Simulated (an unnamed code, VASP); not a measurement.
# Cross-check of TiO2 between VASP and the unnamed code, part 2 of 2

One calculation is typed for both programs; each brings its own data sets. How far apart do they land? The cell is generated by rule, not measured, and may not be a known phase. Of the first pair: The two relaxations start from unlike cells of this crystal (the structure described is the unnamed code's start), so only their ends are compared.

VASP 6.6.1 and the unnamed code.

So far: The structure; the unnamed code: relaxation of cell and atoms, r2SCAN, pair 1; VASP: relaxation of cell and atoms, r2SCAN, pair 1; Differences.

**5. VASP: relaxation of cell and atoms, r2SCAN, pair 2**

Level of this step: r2SCAN, no spin polarisation; plane waves and PAW (Ti_sv, O); invented cell (VASP).

The relaxed volume is the usual yardstick between codes: in a stiff, nearly cubic crystal its relative difference is about their pressure difference at one cell divided by the bulk modulus. Its start cell is another than that of the pair before, and may be another structure of the material.

The input, INCAR:

```
SYSTEM = TiO2
PREC = Accurate
ENCUT = 660
EDIFF = 1E-07
NELM = 120
ISMEAR = 0
SIGMA = 0.02
LREAL = .FALSE.
ALGO = Normal
METAGGA = R2SCAN
LASPH = .TRUE.
NBANDS = 18
LORBIT = 11
LWAVE = .FALSE.
LCHARG = .FALSE.
ISIF = 3
IBRION = 2
NSW = 80
EDIFFG = -0.005
GGA_COMPAT = .FALSE.
NELMIN = 4
EFERMI = MIDGAP
LMIXTAU = .TRUE.
KPAR = 2
```

The input, POSCAR:

```
TiO2
1.0
    2.9753420000     -0.0000030000      0.0000000000
   -1.4876680000      2.5767230000      0.0000000000
    0.0000000000      0.0000000000      4.6828140000
Ti O
1 2
Direct
    0.0000000000      0.0000000000      0.0000000000
    0.3333333333      0.6666666667      0.2035264480
    0.6666666667      0.3333333333      0.7964735520
```

The input, KPOINTS:

```
Automatic mesh
0
Gamma
9 9 4
0 0 0
```

Potentials, in the order of the species: Ti_sv and O (PBE family, release 64).

Launch:

```sh
> mpirun -np 2 vasp_std
```

Numbers of over 12 decimals in the logs are rounded to 6 here.

What it wrote:

```text
[banner, memory and clock lines left out]
running    2 mpi-ranks, on    1 nodes
[...]
[... a notice as in an earlier step ...]

 LDA part: xc-table for (None), standard interpolation
 POSCAR, INCAR and KPOINTS ok, starting setup
[...]
entering main loop
       N       E                     dE             d eps       ncg     rms          rms(c)
DAV:   1     0.287726341795E+03    0.28773E+03   -0.15370E+04  1548   0.183E+03
DAV:   2    -0.217957065017E+02   -0.30952E+03   -0.29787E+03  1780   0.468E+02
DAV:   3    -0.487411167110E+02   -0.26945E+02   -0.26739E+02  1824   0.142E+02
DAV:   4    -0.500504697217E+02   -0.13094E+01   -0.13067E+01  2218   0.273E+01
[...]
DAV:  23    -0.344169115296E+02   -0.50835E-06   -0.72314E-08   868   0.310E-03    0.584E-04
DAV:  24    -0.344169112382E+02    0.29136E-06   -0.26256E-08   838   0.185E-03    0.149E-04
DAV:  25    -0.344169112803E+02   -0.42093E-07   -0.42709E-09   780   0.649E-04
   1 F= -.34416911E+02 E0= -.34416911E+02  d E =-.344169E+02
[... from here on, the cycles between the ionic steps are left out ...]
   2 F= -.34415087E+02 E0= -.34415087E+02  d E =0.182418E-02
   3 F= -.34417576E+02 E0= -.34417576E+02  d E =-.665217E-03
   4 F= -.34417577E+02 E0= -.34417577E+02  d E =-.665224E-03
[...]
reached required accuracy - stopping structural energy minimisation
```

From OUTCAR (step 5):

```text
  Total       -0.0028908     -0.0028908     -0.0088400     -0.0000000     -0.0000000      0.0000000
  in kB       -0.1284842     -0.1284842     -0.3928958     -0.0000000     -0.0000000      0.0000000
  external PRESSURE =      -0.2166214 kB  Pullay stress =       0.0000000 kB

 POSITION                                       TOTAL-FORCE (eV/Angst)
 -----------------------------------------------------------------------------------
      1.48998      2.58072     -0.00000         0.000000      0.000000      0.000000
      0.00000      1.72048      0.95569         0.000000     -0.000000      0.003634
      1.48998      0.86024      3.73173        -0.000000      0.000000     -0.003634
 -----------------------------------------------------------------------------------
    total drift:                                0.000000      0.000000     -0.000000

  FREE ENERGIE OF THE ION-ELECTRON SYSTEM (eV)
  ---------------------------------------------------
  free  energy   TOTEN  =       -34.4175765039 eV

  energy  without entropy=      -34.4175765039  energy(sigma->0) =      -34.41757650

[... 2 parts as in an earlier step ...]

[... 2 further parts left out ...]
[key lines of the parts left out:]
E-fermi :   3.7881
```

**6. The unnamed code: relaxation of cell and atoms, r2SCAN, pair 2**

The same cell, functional, mesh and smearing now go to the unnamed code, which takes its cutoff from its data sets.

The cell is taken from a series of runs on this material, whose earlier steps may have relaxed, scaled, displaced or heated it; both programs get it as it stands.

The input, input.yaml:

```yaml
crystal:
  lattice:
    - [2.9753419083, -2.9544e-06, 0.0]
    - [-1.4876683956, 2.5767231547, 0.0]
    - [0.0, 0.0, 4.6828144722]
  atoms:
    - { symbol: Ti, position: [0.0, 0.0, 0.0] }
    - { symbol: O, position: [0.3333333333, 0.6666666667, 0.2035265154] }
    - { symbol: O, position: [0.6666666667, 0.3333333333, 0.7964734846] }
kpoints:
  mp_grid: { grid: [9, 9, 4] }
hamiltonian:
  xc: r2scan
scf:
  occupations: { method: gaussian, width: 0.02 }
output:
  forces: true
  stress: true
  eigenvalues: true
  write_density: true
  write_potential: true
  elf: true
  volumetric_format: npy
relax:
  adjacent_minimum: "off"
  f_tol: 0.005
  max_steps: 80
  cell: { stress_tol: 0.05 }
```

Launch:

```sh
> dft run input.yaml --threads 4 --pin off --max-ram 7168MiB --backend cpu --events-out ev --progress --plain --runs-dir out
```

What it wrote:

```text
[...]
Crystal: 3 atoms, lattice volume = 35.901 Å³
Basis set: ecut = 500 eV, 929 PW (Γ), exchange–correlation on 96×96×144 points (64 copies of the dense FFT grid, shifted against one another)
Bands: 16, of which v1, the nominal top of the filled ones, is band 12 counted from 1 (11 counted from 0)
Symmetry: 12 space group operations
[...]
k-points: 43 of 324
[...]
--- Relaxed structure (4 steps of the walk, 4 accepted, 1 SCFs on fresh bases) ---
[...]
cell:  # Å, volume = 36.4573 Å³
    - [2.973748, -2.9527963648210378e-6, 1.5293309287838665e-18]
    - [-1.486871, 2.575342, -3.058661857567763e-18]
    - [2.4069706642238323e-18, -4.169005042830651e-18, 4.760426]
  atoms:
    - { symbol: Ti, position: [0, 0, 0] }
    - { symbol: O, position: [0.333333, 0.666667, 0.200576] }
    - { symbol: O, position: [0.666667, 0.333333, 0.799424] }
[key lines of the parts left out:]
SCF converged after 6 iterations
Free energy (F): -3645.817240 eV
Fermi energy:    7.298732 eV
P = ⅓ Tr σ = 0.0068 GPa (0.068 kbar)
```

The job ended after 4.8 s (4 threads of Arm Neoverse V2, shared host; peak memory 0.44 GiB).

**7. Comparison**

Both answers:

| quantity | unnamed code | VASP | difference |
| --- | --- | --- | --- |
| volume (Å³) | 36.46 | 36.05 | +1.13 % |
| edge a after relaxation, in the typed setting (Å) | 2.974 | 2.980 | -0.21 % |
| edge c after relaxation, in the typed setting (Å) | 4.760 | 4.687 | +1.56 % |

**8. Results**

```json
{"difference in edge c after relaxation, in the typed setting (relaxation of cell and atoms, r2SCAN, pair 1)": "0.25 %", "difference in edge c after relaxation, in the typed setting (relaxation of cell and atoms, r2SCAN, pair 2)": "1.6 %"}
```

In words: The difference in edge c after relaxation, in the typed setting is 1.6 % (relaxation of cell and atoms, r2SCAN, pair 2), beyond the 1.2 % picked in this series as the mark of a large difference, as far as the stopping tolerances let one tell. 2 further pairs of this series are not shown here. How closely two codes agree says nothing of how well the functional describes the real material.

[Lines on the potential files, build, host, timing and source positions are cut from VASP's logs without a mark.]

[Logs are printed without paths, hosts, clocks, repeated set-up lines and the standing remarks that a program may print on its own settings, such as how far it seeks lower states.]

[Hosts, paths, dates, database ids (printed as entryN), source tags and the programs' standing remarks are cut or masked in the printed files.]

[VASP runs that did not converge can be left out without a line of their own.]
